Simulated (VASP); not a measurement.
Level of theory: RPBE GGA, VASP's PBE PAW potentials (set 64) (plane waves; VASP 6.6.1).

The input files of a VASP run:

**INCAR**
```
SYSTEM = PbO
PREC = Accurate
ENCUT = 520
EDIFF = 1E-7
NELM = 100
ALGO = Normal
LREAL = .FALSE.
LASPH = .TRUE.
ISMEAR = 0
SIGMA = 0.05
GGA = RP
LMAXMIX = 4
LWAVE = .FALSE.
LCHARG = .FALSE.
LORBIT = 11
ICHARG = 11
```

**POSCAR**
```
PbO
13.1777380
  0.3125633688   0.0000000000   0.0000000000
  0.0000000000   0.3125633688   0.0000000000
  0.0000000000   0.0000000000   0.5000000116
Pb O
2 2
Direct
  0.5000000000   0.0000000000   0.8196678093
  0.0000000000   0.5000000000   0.1803321907
  0.5000000000   0.5000000000   0.0000000000
  0.0000000000   0.0000000000   0.0000000000
```

### KPOINTS
```
k-points along high-symmetry lines
10
Line-mode
Reciprocal
  0.000000   0.000000   0.000000 ! GAMMA
  0.000000   0.500000   0.000000 ! X

  0.000000   0.500000   0.000000 ! X
  0.500000   0.500000   0.000000 ! M

  0.500000   0.500000   0.000000 ! M
  0.000000   0.000000   0.000000 ! GAMMA

  0.000000   0.000000   0.000000 ! GAMMA
  0.000000   0.000000   0.500000 ! Z

  0.000000   0.000000   0.500000 ! Z
  0.000000   0.500000   0.500000 ! R

  0.000000   0.500000   0.500000 ! R
  0.500000   0.500000   0.500000 ! A

  0.500000   0.500000   0.500000 ! A
  0.000000   0.000000   0.500000 ! Z

  0.000000   0.500000   0.000000 ! X
  0.000000   0.500000   0.500000 ! R

  0.500000   0.500000   0.000000 ! M
  0.500000   0.500000   0.500000 ! A
```

POTCAR, in this order: Pb_d O (PBE.64 set). Program: vasp_std. Read from the step before: CHGCAR.

What will the output report for the number of irreducible k-points (NKPTS), largest plane-wave count, number of space-group operations, FFT grid (NGX, NGY, NGZ)?

The number of irreducible k-points (NKPTS) comes out as 90 and the largest plane-wave count comes out as 3038. The number of space-group operations comes out as 16 and the FFT grid (NGX, NGY, NGZ) is 32 × 32 × 50.

The compound is PbO in the litharge structure. It was relaxed first, which changed the volume by +41 %.
